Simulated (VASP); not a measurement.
These are PBE GGA, VASP's PBE PAW potentials (set 64) (plane waves; VASP) values and carry that method's errors.

A VASP calculation is set up with these files.

File KPOINTS:
```
Automatic mesh
0
Gamma
5 5 1
0 0 0
```

POSCAR:
```
Ag16F
1
    5.8654118046     0.0000000000     0.0000000000
    0.0000000000     5.8654118046     0.0000000000
    0.0000000000     0.0000000000    20.4179376039
Ag F
16 1
Direct
  0.2500000000   0.2506648839   0.3495086008
  0.7500000000   0.2506645067   0.3491646700
  0.2500000000   0.7493351161   0.3495086008
  0.7500000000   0.7493354933   0.3491646700
  0.0014550120   0.0000000000   0.4487905845
  0.4985449880   0.0000000000   0.4487905845
  0.9966644171   0.5000000000   0.4487701036
  0.5033355829   0.5000000000   0.4487701036
  0.2500000000   0.2501488199   0.5502450940
  0.7500000000   0.2463692938   0.5514325821
  0.2500000000   0.7498511801   0.5502450940
  0.7500000000   0.7536307062   0.5514325821
  0.9884294214   0.0000000000   0.6523768217
  0.5115705786   0.0000000000   0.6523768217
  0.9998007597   0.5000000000   0.6490654216
  0.5001992403   0.5000000000   0.6490654216
  0.2500000000   0.0000000000   0.7288812435
```

INCAR:
```
# general
SYSTEM   =  Ag16F
PREC     =  Normal
ENCUT    =  400   # plane-wave cut-off (eV)
LREAL    =  .False.
LASPH    =  .True.   # aspherical one-centre terms

# electronic loop
EDIFF    =  1E-6
NELM     =  100   # most electronic steps
NELMIN   =  4
ALGO     =  Normal   # blocked Davidson
LMAXMIX  =  4   # l cut-off of mixed one-centre charges

# smearing
ISMEAR   =  1
SIGMA    =  0.1

# functional
GGA      =  PE

# output
LWAVE    =  .False.
LCHARG   =  .False.
LORBIT   =  11   # lm-projected
LVHAR    =  .True.

# other
LDIPOL   =  .True.
IDIPOL   =  3
DIPOL    =  0.5 0.5 0.5
```

POTCAR, in this order: Ag F (PBE.64 set). Program: vasp_std. Read from the step before: WAVECAR.

The resulting files:

### OUTCAR
```
 ion  position               nearest neighbor table
   1  0.250  0.251  0.350-   5 2.90   6 2.90   7 2.91   8 2.91   3 2.92   2 2.93   2 2.93   3 2.94
  LATTYP: Found a simple tetragonal cell.
 ALAT       =     5.8654118046
 C/A-ratio  =     3.4810748647
 Subroutine PRICEL returns:
 Original cell was already a primitive cell.
 Subroutine GETGRP returns: Found  4 space group operations
The static configuration has the point symmetry C_1h.
 The point group associated with its full space group is C_2v.
The dynamic configuration has the point symmetry C_1h.
 Subroutine INISYM returns: Found  4 space group operations
 Subroutine IBZKPT returns following result:
 Found      9 irreducible k-points:

 Following reciprocal coordinates:
            Coordinates               Weight
  0.000000  0.000000  0.000000      1.000000
  0.200000  0.000000  0.000000      2.000000
  0.000000  0.200000  0.000000      2.000000
  0.400000  0.000000  0.000000      2.000000
  0.000000  0.400000  0.000000      2.000000
  0.200000  0.200000  0.000000      4.000000
  0.400000  0.200000  0.000000      4.000000
 -0.200000  0.400000  0.000000      4.000000
  0.400000  0.400000  0.000000      4.000000
   k-points           NKPTS =      9   k-points in BZ     NKDIM =      9   number of bands    NBANDS=    109
   number of dos      NEDOS =    301   number of ions     NIONS =     17
   total plane-waves  NPLWV =  90000
   dimension x,y,z NGX =    30 NGY =   30 NGZ =  100
   dimension x,y,z NGXF=    60 NGYF=   60 NGZF=  200
   ions per type =              16   1
   PREC   = normal    normal or accurate (medium, high low for compatibility)
   ISTART =      1    job   : 0-new  1-cont  2-samecut
   ICHARG =      0    charge: 1-file 2-atom 10-const
   ISPIN  =      1    spin polarized calculation?
   LNONCOLLINEAR =      F non collinear calculations
   LSORBIT =      F    spin-orbit coupling
   INIWAV =      1    electr: 0-lowe 1-rand  2-diag
   ENCUT  =  400.0 eV  29.40 Ry    5.42 a.u.   9.57  9.57 33.30*2*pi/ulx,y,z
   NELM   =    100;   NELMIN=  4; NELMDL=  0     # of ELM steps
   EDIFF  = 0.1E-05   stopping-criterion for ELM
   LREAL  =      F    real-space projection
   NLSPLINE    = F    spline interpolate recip. space projectors
   LMAXMIX     =    4 max onsite mixed and CHGCAR
   VOSKOWN=      0    Vosko Wilk Nusair interpolation
   EDIFFG = 0.1E-04   stopping-criterion for IOM
   NSW    =      0    number of steps for IOM
   NBLOCK =      1;   KBLOCK =      1    inner block; outer block
   IBRION =     -1    ionic relax: 0-MD 1-quasi-New 2-CG
   NFREE  =      0    steps in history (QN), initial steepest desc. (CG)
   ISIF   =      2    stress and relaxation
   ISYM   =      2    0-nonsym 1-usesym 2-fastsym
   TEIN   =    0.0    initial temperature
   TEBEG  =    0.0;   TEEND  =   0.0 temperature during run
   SMASS  =  -3.00    Nose mass-parameter (am)
   PSTRESS=    0.0 pullay stress
   NELECT =     183.0000    total number of electrons
   EFERMI =   0.00;   METHOD = LEGACY
   ISMEAR =     1;   SIGMA  =   0.10  broadening in eV -4-tet -1-fermi 0-gaus
   IALGO  =     38    algorithm
   LDIAG  =      T    sub-space diagonalisation (order eigenvalues)
   IMIX   =      4    mixing-type and parameters
     AMIX     =   0.40;   BMIX     =  1.00
     AMIX_MAG =   1.60;   BMIX_MAG =  1.00
     AMIN     =   0.10
   GGA     = PE    functional components
   VOSKOWN =     0    Vosko Wilk Nusair interpolation
   LHFCALC =     F    Hartree Fock is set to
   LHFONE  =     F    Hartree Fock one center treatment
   AEXX    =    0.0000 exact exchange contribution
   IVDW    =     0    specifies the selected vdW correction
   LEPSILON=     F    determine dielectric tensor
   LRPA    =     F    only Hartree local field effects (RPA)
  energy-cutoff  :      400.00
...
```

### OSZICAR
```
       N       E                     dE             d eps       ncg     rms          rms(c)
DAV:   1    -0.443163689268E+02   -0.44316E+02   -0.35979E-04  2515   0.136E-01    0.200E-02
DAV:   2    -0.443164094261E+02   -0.40499E-04   -0.18326E-03  2618   0.315E-01    0.320E-02
DAV:   3    -0.443163198241E+02    0.89602E-04   -0.59321E-04  2746   0.180E-01    0.255E-03
DAV:   4    -0.443163201915E+02   -0.36742E-06   -0.34154E-06  1788   0.666E-03
   1 F= -.44316320E+02 E0= -.44319752E+02  d E =0.102947E-01
```

**OUTCAR**
```
------------------------ aborting loop because EDIFF is reached ----------------------------------------
  FORCE on cell =-STRESS in cart. coord.  units (eV):
  Direction    XX          YY          ZZ          XY          YZ          ZX
  --------------------------------------------------------------------------------------
  Total       -3.8181855     -4.4719027     -2.2385816      0.0000000      0.0000000      0.0000000
  in kB       -8.7088079    -10.1998559     -5.1059273      0.0000000      0.0000000      0.0000000
  external PRESSURE =      -8.0048637 kB  Pullay stress =       0.0000000 kB
  volume of cell :      702.44
      direct lattice vectors                 reciprocal lattice vectors
     5.865411805  0.000000000  0.000000000     0.170491013  0.000000000  0.000000000
     0.000000000  5.865411805  0.000000000     0.000000000  0.170491013  0.000000000
     0.000000000  0.000000000 20.417937604     0.000000000  0.000000000  0.048976543
 POSITION                                       TOTAL-FORCE (eV/Angst)
 -----------------------------------------------------------------------------------
      1.46635      1.47025      7.13624         0.000000     -0.006390      0.015543
      4.39906      1.47025      7.12922        -0.000000     -0.004619      0.002486
      1.46635      4.39516      7.13624         0.000000      0.006390      0.015543
      4.39906      4.39516      7.12922         0.000000      0.004619      0.002486
      0.00853      0.00000      9.16338        -0.004178      0.000000     -0.012242
      2.92417      0.00000      9.16338         0.004178      0.000000     -0.012242
      5.84585      2.93271      9.16296         0.008074      0.000000      0.027307
      2.95227      2.93271      9.16296        -0.008074      0.000000      0.027307
      1.46635      1.46723     11.23487         0.000000     -0.015520      0.010941
      4.39906      1.44506     11.25912         0.000000     -0.004403      0.011645
      1.46635      4.39819     11.23487         0.000000      0.015520      0.010941
      4.39906      4.42035     11.25912         0.000000      0.004403      0.011645
      5.79755      0.00000     13.32019        -0.048594      0.000000     -0.061793
      3.00057      0.00000     13.32019         0.048594      0.000000     -0.061793
      5.86424      2.93271     13.25258        -0.000700      0.000000     -0.045847
      2.93387      2.93271     13.25258         0.000700      0.000000     -0.045847
      1.46635      0.00000     14.88225         0.000000      0.000000      0.103920
 -----------------------------------------------------------------------------------
    total drift:                                0.000000      0.000000     -0.009278
  FREE ENERGIE OF THE ION-ELECTRON SYSTEM (eV)
  ---------------------------------------------------
  free  energy   TOTEN  =       -44.3163201915 eV

  energy  without entropy=      -44.3266148820  energy(sigma->0) =      -44.31975176

 total charge

# of ion       s       p       d       tot
------------------------------------------
    1        0.417   0.179   9.198   9.794
    2        0.419   0.179   9.197   9.796
    3        0.417   0.179   9.198   9.794
    4        0.419   0.179   9.197   9.796
    5        0.402   0.275   9.162   9.839
    6        0.402   0.275   9.162   9.839
    7        0.401   0.274   9.163   9.838
    8        0.401   0.274   9.163   9.838
    9        0.400   0.268   9.163   9.831
   10        0.397   0.286   9.153   9.837
   11        0.400   0.268   9.163   9.831
   12        0.397   0.286   9.153   9.837
   13        0.373   0.218   9.196   9.788
   14        0.373   0.218   9.196   9.788
   15        0.411   0.167   9.214   9.792
   16        0.411   0.167   9.214   9.792
   17        1.776   4.299   0.000   6.075
--------------------------------------------------
tot          8.217   7.994 146.893 163.105
```
(Selected blocks of OUTCAR.)

This is a static run, converged electronically: the ions were held fixed, and forces of up to 0.10 eV/Å remain on them.  At this cut-off the stress carries a Pulay error, which pulls relaxed volumes low.

The cell is a thin slab with vacuum, built from Ag (fcc): (100) face, F adsorbed at a bridge site. Symmetry keeps the F from sliding sideways, so this run doesn't show that the bridge is its preferred site.
